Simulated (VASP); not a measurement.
# SnF3 (a cell with a defect) in VASP: notebook, part 2 of 3

VASP 6.6.1. The steps go on from the part before.

## 3. Single point, PBE

File INCAR:

```
  ALGO = Fast
  EDIFF = 1E-6
  ENCUT = 520
  GGA = PE
  ISIF = 2
  ISMEAR = 1
  LASPH = T
  LCHARG = F
  LREAL = F
  LWAVE = F
  NBANDS = 26
  NELM = 80
  PREC = Accurate
  SIGMA = 0.15
```

File KPOINTS:

```
k-points
0
Gamma
  4 4 4
```

File POSCAR:

```
SnF3
1.0
   -0.0538940000      3.9732490000      0.0091580000
    3.8347470000     -0.0538940000     -0.0366160000
    1.9262740000      1.9507120000     -3.9614890000
Sn F
1 3
Direct
    0.9779442253      0.9944516258      0.0036469046
    0.7555239970      0.7481021319      0.5014913789
    0.4787739148      0.0364769044      0.9633589726
    0.0477821508      0.5038175020      0.9801064214
```

Potentials or basis: VASP PAW PBE potentials, release 64 (Sn_d, F).

On the command line:

```
> cat potpaw_PBE.64/Sn_d/POTCAR potpaw_PBE.64/F/POTCAR > POTCAR
> mpirun -np 1 vasp_std > vasp.out
```

OUTCAR:

```text
EDIFF = 1E-6
   ENCUT = 520
   GGA = PE
   ISIF = 2
   ISMEAR = 1
   LASPH = T
   LREAL = F
   NELM = 80
   PREC = Accurate

 ion  position               nearest neighbor table
   1  0.978  0.994  0.004-   4 1.92   3 1.92   4 1.95   2 1.97   3 2.07
   2  0.756  0.748  0.501-   1 1.97
   3  0.479  0.036  0.963-   1 1.92   1 2.07
   4  0.048  0.504  0.980-   1 1.92   1 1.95

  LATTYP: Found a triclinic cell.
 ALAT       =     3.8353004900
 B/A-ratio  =     1.8863388378
 C/A-ratio  =     1.2714112880
 COS(alpha) =     0.0027506306
 COS(beta)  =     0.4196285373
 COS(gamma) =     0.7925988128

  Lattice vectors:

 A1 = (   3.8347470000,  -0.0538940000,  -0.0366160000)
 A2 = (   5.7432200000,  -2.0585000000,   3.8882570000)
 A3 = (   1.9801680000,  -2.0225370000,  -3.9706470000)

Analysis of symmetry for initial positions (statically):
=====================================================================
 Subroutine PRICEL returns:
 Original cell was already a primitive cell.

 Routine SETGRP: Setting up the symmetry group for a
 triclinic supercell.

 Subroutine GETGRP returns: Found  1 space group operations
 (whereof  1 operations were pure point group operations)
 out of a pool of  2 trial point group operations.

The static configuration has the point symmetry C_1 .

Analysis of symmetry for dynamics (positions and initial velocities):
=====================================================================
 Subroutine PRICEL returns:
 Original cell was already a primitive cell.

 Routine SETGRP: Setting up the symmetry group for a
 triclinic supercell.

 Subroutine GETGRP returns: Found  1 space group operations
 (whereof  1 operations were pure point group operations)
 out of a pool of  2 trial point group operations.

[... 114 lines left out ...]
   PSTRESS=    0.0 pullay stress
   NELECT =      35.0000    total number of electrons
   NUPDOWN=      -1.0000    fix difference up-down
   EMIN   =  10.00;   EMAX   =-10.00  energy-range for DOS
   EFERMI =   0.00;   METHOD = LEGACY
   ISMEAR =     1;   SIGMA  =   0.15  broadening in eV -4-tet -1-fermi 0-gaus
   EFERMI_NEDOS =   21; number of points for ismear=-14 and -15
   IALGO  =     68    algorithm
   IMIX   =      4    mixing-type and parameters
     AMIX     =   0.40;   BMIX     =  1.00
     AMIX_MAG =   1.60;   BMIX_MAG =  1.00
  volume/ion in A,a.u.               =      15.03       101.45
  Fermi-wavevector in a.u.,A,eV,Ry     =   1.366870  2.583010 25.420227  1.868334
  Thomas-Fermi vector in A             =   2.492973
   LORBIT       =      0    0 simple, 1 ext, 2 COOP (PROOUT), +10 PAW based schemes
   GGA     = PE    functional components
   LHFCALC =     F    Hartree Fock is set to
   AEXX    =    0.0000 exact exchange contribution
   IVDW    =     0    specifies the selected vdW correction
   LEPSILON=     F    determine dielectric tensor
   LRPA    =     F    only Hartree local field effects (RPA)
 non-spin polarized calculation
 RMM-DIIS sequential band-by-band and
 Methfessel and Paxton  Order N= 1 SIGMA  =   0.15
  energy-cutoff  :      520.00
  volume of cell :       60.13
 maximum number of plane-waves:      1631
 NGX is ok and might be reduce to    30
   NGX = 15   NGY = 15   NGZ = 17

 number of electron      34.9999995 magnetization

 Free energy of the ion-electron system (eV)
  ---------------------------------------------------
  ext. energy  EPLUGINS =         0.00000000
  ---------------------------------------------------
  free energy    TOTEN  =       -16.70460468 eV

  energy without entropy =      -16.70475023  energy(sigma->0) =      -16.70465320

 E-fermi :   4.0225     XC(G=0):  -9.1883

 val. band max:        3.9459841732   @ k =   0.2500  -0.2500   0.2500
 cond. band min:       4.0929672112   @ k =  -0.2500  -0.2500   0.2500
 fundamental gap:      0.1469830379
 Fermi energy:         4.0225199284

 k-point     1 :       0.0000    0.0000    0.0000
  band No.  band energies     occupation
      1     -22.9033      2.00000
      2     -22.2083      2.00000
      3     -19.9559      2.00000
      4     -18.0732      2.00000
      5     -17.9976      2.00000
      6     -17.9938      2.00000
[... 685 lines left out ...]
     25      16.9380      0.00000
     26      18.8712      0.00000

 [... further k-points ...]
[... 5 lines left out ...]
  --------------------------------------------------------------------------------------
  -------------------------------------------------------------------------------------
  Total       15.3487838     10.6705391      2.3293361     -0.1187317      0.9672815      0.2662331
  in kB      408.9533698    284.3061038     62.0628869     -3.1634898     25.7722725      7.0935221
  external PRESSURE =     251.7741201 kB  Pullay stress =       0.0000000 kB

 VOLUME and BASIS-vectors are now :
 -----------------------------------------------------------------------------
  energy-cutoff  :      520.00
  volume of cell :       60.13
      direct lattice vectors                 reciprocal lattice vectors
    -0.053894000  3.973249000  0.009158000     0.004738316  0.251456756  0.126126062
     3.834747000 -0.053894000 -0.036616000     0.262051177  0.003257124  0.129026252
     1.926274000  1.950712000 -3.961489000    -0.002411182  0.000551201 -0.253331352

 POSITION                                       TOTAL-FORCE (eV/Angst)
 -----------------------------------------------------------------------------------
      3.76779      3.83913     -0.04190        -0.634095     -2.351118      0.097172
      3.79407      3.93983     -2.00713         0.039306     -0.007445     -0.037939
      1.96977      3.77956     -3.81329        -0.091587      2.205640     -0.069184
      3.81739      2.07460     -3.90069         0.686376      0.152923      0.009952
 -----------------------------------------------------------------------------------
    total drift:                                0.000389      0.000575     -0.000346

  FREE ENERGIE OF THE ION-ELECTRON SYSTEM (eV)
  ---------------------------------------------------
  free  energy   TOTEN  =       -16.7046046838 eV

  energy  without entropy=      -16.7047502295  energy(sigma->0) =      -16.70465320
```

Run time: 36 s. Hardware: 1 thread of Intel Xeon 6975P-C (Granite Rapids), shared host; peak memory 0.2 GiB.

What came out:

| Property | Result |
| --- | --- |
| Free energy | -16.7046 eV |
| Pressure | 25.2 GPa |
| Largest force | 2.437 eV/Å |
| Band gap on the k mesh | none (metal or under the smearing width) |

Forces in eV/Å, atoms in the order of the input:
```
Sn  -0.634 -2.351  0.097
F    0.039 -0.007 -0.038
F   -0.092  2.206 -0.069
F    0.686  0.153  0.010
```

Caveat: the k mesh is coarse (spacing up to 0.46 Å⁻¹), so the values aren't converged; so large a pressure means that the cell lies far from this level's equilibrium, or that cutoff or potentials fall short; an odd number of electrons without spin polarisation forces a metal; a magnetic or distorted state may lie lower.

(Part 2 of 3 ends here.)
